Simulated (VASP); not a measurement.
Method: LDA (Ceperley-Alder, Perdew-Zunger), VASP's LDA PAW potentials (set 64) (plane waves; VASP).

Input for VASP

**POSCAR**
```
Te2W
1
    3.5615500000     0.0000000000     0.0000000000
   -1.7807750000     3.0843930000     0.0000000000
    0.0000000000     0.0000000000    14.8472300000
Te W
4 2
Direct
  0.3333330000   0.6666670000   0.8708200000
  0.6666670000   0.3333330000   0.1291800000
  0.6666670000   0.3333330000   0.3708200000
  0.3333330000   0.6666670000   0.6291800000
  0.3333330000   0.6666670000   0.2500000000
  0.6666670000   0.3333330000   0.7500000000
```

**INCAR**
```
! general
SYSTEM  = Te2W
PREC    = Accurate
ENCUT   = 300   ! plane-wave cut-off (eV)
LREAL   = F   ! projection in real space or not
LASPH   = T   ! aspherical one-centre terms

! electronic loop
EDIFF   = 1E-6
NELM    = 100   ! most electronic steps
ALGO    = Normal   ! blocked Davidson
LMAXMIX = 6   ! l cut-off of mixed one-centre charges

! smearing
ISMEAR  = 0
SIGMA   = 0.01   ! width (eV)

! ions
ISIF    = 2   ! forces and stress, cell fixed

! output
LWAVE   = F
LCHARG  = F
```

File KPOINTS:
```
kpoints
0
G
 5 5 2
0 0 0
```

POTCAR, in this order: Te W_sv (LDA.64 set). Program: vasp_std.

Task: What will the output report for the number of irreducible k-points (NKPTS), largest plane-wave count, number of space-group operations, FFT grid (NGX, NGY, NGZ)?

Result: 
```yaml
number of irreducible k-points (NKPTS): 10
largest_plane_wave_count: 1940
number_of_space_group_operations: 24
FFT grid (NGX, NGY, NGZ): 20 × 20 × 84
```

The structure comes from a computed database's Te2W entry (P6_3/mmc); how it stands against other phases isn't given here. The cell was not relaxed at this level.
